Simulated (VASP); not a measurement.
# SnHBr₂F: constrained RPA: how the levels kept from screening move one pair's Coulomb integrals

SnHBr₂F, molecule in box, 5 atoms in the cell. PBE, constrained RPA for the effective Coulomb interaction; PAW potentials F_GW, Sn_d_GW, Br_GW, H_GW (PBE set).

Room added around the molecule (Å): 8; Target states: HOMO and LUMO; Empty bands asked for: 428; Cutoff of the response function (eV): 80.

## Input

INCAR.step1:
```
ENCUT    = 490            # plane-wave cutoff, eV
PREC     = Accurate       # precision mode
ISMEAR   = -1             # smearing method
SIGMA    = 0.02           # smearing width, eV
LASPH    = True           # aspherical terms in the spheres
EDIFF    = 1E-7           # SCF threshold, eV
GGA      = PE             # functional
ALGO     = Normal         # electronic algorithm
NELM     = 150            # most SCF steps
LWAVE    = True           # write WAVECAR
LCHARG   = False          # write CHGCAR
```

INCAR.step2, as INCAR.step1 but for:
```
- NELM = 150
+ NELM = 40
+ NELMIN = 12
+ NBANDS = 446
+ LOPTICS = True
```

INCAR.step3:
```
ENCUT    = 490            # plane-wave cutoff, eV
PREC     = Accurate       # precision mode
ISMEAR   = -1             # smearing method
SIGMA    = 0.02           # smearing width, eV
LASPH    = True           # aspherical terms in the spheres
GGA      = PE             # functional
ALGO     = CRPA           # electronic algorithm
NBANDS   = 448            # bands
ENCUTGW  = 80             # cutoff of the response function
PRECFOCK = Fast         
LOCALIZED_BASIS= BLOCH        
LWAVE    = False          # write WAVECAR
LCHARG   = False          # write CHGCAR
NTARGET_STATES= 18 19         
```

INCAR.step4, as INCAR.step3 but for:
```
+ NCRPA_BANDS = 18 19
```

INCAR.step5 to INCAR.step6 change the same tag again: NCRPA_BANDS = 17 18 19 20, 16 17 18 19 20 21.

KPOINTS:
```
k-points
0
Gamma
  1 1 1
```

POSCAR:
```
SnHBr2F
1.0
   10.9200000000      0.0000000000      0.0000000000
    0.0000000000     11.4800000000      0.0000000000
    0.0000000000      0.0000000000     11.3600000000
F Sn Br H
1 1 2 1
Direct
    0.4463644700      0.5309189900      0.6478741200
    0.5282234500      0.5354224700      0.4998723600
    0.6337362600      0.3485670700      0.4826276500
    0.3662637400      0.5484102700      0.3521258800
    0.6238919500      0.6514329300      0.5000924200
```

Commands (each step's output is kept before the next begins):
```
cat potpaw_PBE.64/F_GW/POTCAR potpaw_PBE.64/Sn_d_GW/POTCAR potpaw_PBE.64/Br_GW/POTCAR potpaw_PBE.64/H_GW/POTCAR > POTCAR
cp INCAR.step1 INCAR
mpirun -np 4 vasp_std > vasp.out
cp INCAR.step2 INCAR
mpirun -np 4 vasp_std > vasp.out
cp INCAR.step3 INCAR
mpirun -np 4 vasp_std > vasp.out
rm WFULL*.tmp
cp INCAR.step4 INCAR
mpirun -np 4 vasp_std > vasp.out
rm WFULL*.tmp
cp INCAR.step5 INCAR
mpirun -np 4 vasp_std > vasp.out
rm WFULL*.tmp
cp INCAR.step6 INCAR
mpirun -np 4 vasp_std > vasp.out
```

## Result

- Smallest screened Coulomb mean in the table (eV): 5.73
- Largest (eV): 5.75

The same integrals with different levels kept from screening:

| Transitions left out of the screening | Number of target states | Screened Coulomb mean (eV) | Screened exchange between states (eV) | Bare exchange between states (eV) |
|---|---|---|---|---|
| nothing | 2 | 5.73 | 0.15 | 0.28 |
| HOMO and LUMO (bands 18 to 19) | 2 | 5.73 | 0.18 | 0.28 |
| HOMO-1 to LUMO+1 (bands 17 to 20) | 2 | 5.74 | 0.18 | 0.28 |
| HOMO-2 to LUMO+2 (bands 16 to 21) | 2 | 5.75 | 0.18 | 0.28 |

Target levels:

| Band | Energy (eV) | Occupation |
|---|---|---|
| 18 | -7.04 | 1.00 |
| 19 | -2.77 | 0.00 |

Limits: another level lies only 0.11 eV from the targets, so small changes of the settings can swap it in.

VASP 6.6.1 took 258 s on 4 cores (Intel Xeon 6975P-C (Granite Rapids)), a shared host.
